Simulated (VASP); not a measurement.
VASP runs on ZnSe (zinc blende) share one base input (PBE GGA, plane waves, VASP's PBE PAW potentials (set 64)) and change the settings named in each case.

### KPOINTS
```
Automatic
0
G
  7 7 7
```

### INCAR
```
# general
SYSTEM   =  ZnSe
PREC     =  Accurate
ENCUT    =  400
LREAL    =  .FALSE.   # projection in real space or not
LASPH    =  .TRUE.   # aspherical one-centre terms

# electronic loop
EDIFF    =  1E-6
NELM     =  100   # most electronic steps
ALGO     =  Normal
LMAXMIX  =  4   # l cut-off of mixed one-centre charges

# smearing
ISMEAR   =  0   # Gaussian
SIGMA    =  0.05   # width (eV)

# functional
GGA      =  PE   # PBE

# ions
ISIF     =  2   # forces and stress, cell fixed

# output
LWAVE    =  .FALSE.
LCHARG   =  .FALSE.
```

File POSCAR:
```
ZnSe
1
    0.0000000000     2.8350000000     2.8350000000
    2.8350000000     0.0000000000     2.8350000000
    2.8350000000     2.8350000000     0.0000000000
Zn Se
1 1
Direct
  0.0000000000   0.0000000000   0.0000000000
  0.2500000000   0.2500000000   0.2500000000
```

POTCAR, in this order: Zn Se (PBE.64 set). Program: vasp_std.

| change | E(σ→0) (eV/atom) |
|---|---|
| base run | -3.0092 |
| NELECT = 17.5 | [?] |
| NELECT = 17.9 | -3.0803 |
| NELECT = 17.98 | -3.0250 |
| NELECT = 18.02 | -2.9726 |
| NELECT = 18.1 | [?] |
| NELECT = 18.5 | -1.8651 |

**Question.** What belongs in the gaps?

**Answer.** 
- NELECT = 17.5, E(σ→0) (eV/atom): -3.2664
- NELECT = 18.1, E(σ→0) (eV/atom): -2.8091

Charged cells carry a uniform compensating background. Their energies depend on where the average potential is set to zero, so they don't show which charge is the more stable.

Left out are runs that ran out of time, are held back, or changed the cell or the kind of run, fixed moments of cells without a moment, rows past the twelfth, gaps on odd meshes, pressures of charged cells and columns that move by less than the noise.

The compound is ZnSe in the zinc blende structure. The cell was not relaxed at this level.
